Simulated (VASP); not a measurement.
These are RPBE GGA, VASP's PBE PAW potentials (set 64) (plane waves; VASP 6.6.1) values and carry that method's errors.

The input files of a VASP run:

### KPOINTS
```
Automatic mesh
0
Gamma
7 7 7
0 0 0
```

**INCAR**
```
ALGO  =  Normal
EDIFF  =  1E-7
ENCUT  =  520
GGA  =  RP
ISIF  =  2
ISMEAR  =  0
LASPH  =  .True.
LCHARG  =  .False.
LMAXMIX  =  4
LREAL  =  .False.
LWAVE  =  .False.
NELM  =  100
PREC  =  Accurate
SIGMA  =  0.05
SYSTEM  =  NaI
```

**POSCAR**
```
NaI
1
    0.0000000000     3.2839255458     3.2839255458
    3.2839255458     0.0000000000     3.2839255458
    3.2839255458     3.2839255458     0.0000000000
Na I
1 1
Direct
  0.0000000000   0.0000000000   0.0000000000
  0.5000000000   0.5000000000   0.5000000000
```

POTCAR, in this order: Na_pv I (PBE.64 set). Program: vasp_std.

Output

File OUTCAR:
```
 ion  position               nearest neighbor table
   1  0.000  0.000  0.000-
   2  0.500  0.500  0.500-
  LATTYP: Found a face centered cubic cell.
 ALAT       =     6.5678510916
 Subroutine PRICEL returns:
 Original cell was already a primitive cell.
 Subroutine GETGRP returns: Found 48 space group operations
The static configuration has the point symmetry O_h .
The dynamic configuration has the point symmetry O_h .
 Subroutine INISYM returns: Found 48 space group operations
 Subroutine IBZKPT returns following result:
 Found     20 irreducible k-points:

 Following reciprocal coordinates:
            Coordinates               Weight
  0.000000  0.000000  0.000000      1.000000
  0.142857  0.000000  0.000000      8.000000
  0.285714  0.000000  0.000000      8.000000
  0.428571  0.000000  0.000000      8.000000
  0.142857  0.142857  0.000000      6.000000
  0.285714  0.142857  0.000000     24.000000
  0.428571  0.142857  0.000000     24.000000
 -0.428571  0.142857  0.000000     24.000000
 -0.285714  0.142857  0.000000     24.000000
 -0.142857  0.142857  0.000000     12.000000
  0.285714  0.285714  0.000000      6.000000
  0.428571  0.285714  0.000000     24.000000
 -0.428571  0.285714  0.000000     24.000000
 -0.285714  0.285714  0.000000     12.000000
  0.428571  0.428571  0.000000      6.000000
 -0.428571  0.428571  0.000000     12.000000
  0.428571  0.285714  0.142857     24.000000
 -0.428571  0.285714  0.142857     48.000000
 -0.428571  0.428571  0.142857     24.000000
 -0.285714  0.428571  0.142857     24.000000
   k-points           NKPTS =     20   k-points in BZ     NKDIM =     20   number of bands    NBANDS=     11
   number of dos      NEDOS =    301   number of ions     NIONS =      2
   total plane-waves  NPLWV =  46656
   dimension x,y,z NGX =    36 NGY =   36 NGZ =   36
   dimension x,y,z NGXF=    72 NGYF=   72 NGZF=   72
   ions per type =               1   1
   PREC   = accura    normal or accurate (medium, high low for compatibility)
   ISTART =      0    job   : 0-new  1-cont  2-samecut
   ICHARG =      2    charge: 1-file 2-atom 10-const
   ISPIN  =      1    spin polarized calculation?
   LNONCOLLINEAR =      F non collinear calculations
   LSORBIT =      F    spin-orbit coupling
   INIWAV =      1    electr: 0-lowe 1-rand  2-diag
   ENCUT  =  520.0 eV  38.22 Ry    6.18 a.u.   8.64  8.64  8.64*2*pi/ulx,y,z
   NELM   =    100;   NELMIN=  2; NELMDL= -5     # of ELM steps
   EDIFF  = 0.1E-06   stopping-criterion for ELM
   LREAL  =      F    real-space projection
   NLSPLINE    = F    spline interpolate recip. space projectors
   LMAXMIX     =    4 max onsite mixed and CHGCAR
   VOSKOWN=      0    Vosko Wilk Nusair interpolation
   EDIFFG = 0.1E-05   stopping-criterion for IOM
   NSW    =      0    number of steps for IOM
   NBLOCK =      1;   KBLOCK =      1    inner block; outer block
   IBRION =     -1    ionic relax: 0-MD 1-quasi-New 2-CG
   NFREE  =      0    steps in history (QN), initial steepest desc. (CG)
   ISIF   =      2    stress and relaxation
   ISYM   =      2    0-nonsym 1-usesym 2-fastsym
   TEIN   =    0.0    initial temperature
   TEBEG  =    0.0;   TEEND  =   0.0 temperature during run
   SMASS  =  -3.00    Nose mass-parameter (am)
   PSTRESS=    0.0 pullay stress
   NELECT =      14.0000    total number of electrons
   EFERMI =   0.00;   METHOD = LEGACY
   ISMEAR =     0;   SIGMA  =   0.05  broadening in eV -4-tet -1-fermi 0-gaus
   IALGO  =     38    algorithm
   LDIAG  =      T    sub-space diagonalisation (order eigenvalues)
   IMIX   =      4    mixing-type and parameters
     AMIX     =   0.40;   BMIX     =  1.00
     AMIX_MAG =   1.60;   BMIX_MAG =  1.00
...
```

**OSZICAR**
```
       N       E                     dE             d eps       ncg     rms          rms(c)
DAV:   1     0.784567602130E+02    0.78457E+02   -0.67350E+03   440   0.111E+03
DAV:   2     0.168676732969E+01   -0.76770E+02   -0.72745E+02   473   0.231E+02
DAV:   3    -0.491481075261E+01   -0.66016E+01   -0.65578E+01   533   0.693E+01
DAV:   4    -0.510473900556E+01   -0.18993E+00   -0.18983E+00   505   0.127E+01
DAV:   5    -0.511075589772E+01   -0.60169E-02   -0.60168E-02   536   0.235E+00    0.190E+00
DAV:   6    -0.504486974027E+01    0.65886E-01   -0.10054E-01   494   0.185E+00    0.133E+00
DAV:   7    -0.504005876091E+01    0.48110E-02   -0.10425E-01   491   0.195E+00    0.690E-01
DAV:   8    -0.504534015379E+01   -0.52814E-02   -0.12903E-02   449   0.963E-01    0.194E-01
DAV:   9    -0.504524999899E+01    0.90155E-04   -0.27325E-04   503   0.149E-01    0.612E-02
DAV:  10    -0.504533140826E+01   -0.81409E-04   -0.12334E-04   479   0.107E-01    0.726E-03
DAV:  11    -0.504534173931E+01   -0.10331E-04   -0.13453E-05   500   0.319E-02    0.275E-03
DAV:  12    -0.504534396042E+01   -0.22211E-05   -0.46909E-06   473   0.204E-02    0.180E-03
DAV:  13    -0.504534433951E+01   -0.37909E-06   -0.33198E-07   512   0.548E-03    0.655E-04
DAV:  14    -0.504534426405E+01    0.75460E-07   -0.55957E-08   398   0.172E-03
   1 F= -.50453443E+01 E0= -.50453443E+01  d E =-.808648E-11
```

**OUTCAR**
```
------------------------ aborting loop because EDIFF is reached ----------------------------------------
  FORCE on cell =-STRESS in cart. coord.  units (eV):
  Direction    XX          YY          ZZ          XY          YZ          ZX
  --------------------------------------------------------------------------------------
  Total        0.3839936      0.3839936      0.3839936     -0.0000000      0.0000000      0.0000000
  in kB        8.6860965      8.6860965      8.6860965     -0.0000000      0.0000000      0.0000000
  external PRESSURE =       8.6860965 kB  Pullay stress =       0.0000000 kB
  volume of cell :       70.83
      direct lattice vectors                 reciprocal lattice vectors
     0.000000000  3.283925546  3.283925546    -0.152256802  0.152256802  0.152256802
     3.283925546  0.000000000  3.283925546     0.152256802 -0.152256802  0.152256802
     3.283925546  3.283925546  0.000000000     0.152256802  0.152256802 -0.152256802
  FREE ENERGIE OF THE ION-ELECTRON SYSTEM (eV)
  ---------------------------------------------------
  free  energy   TOTEN  =        -5.0453442640 eV

  energy  without entropy=       -5.0453442640  energy(sigma->0) =       -5.04534426
```
(Selected blocks of OUTCAR.)

The compound is NaI in the rock salt structure. This cell is one point of a volume scan, at 0.94 of the reference volume.
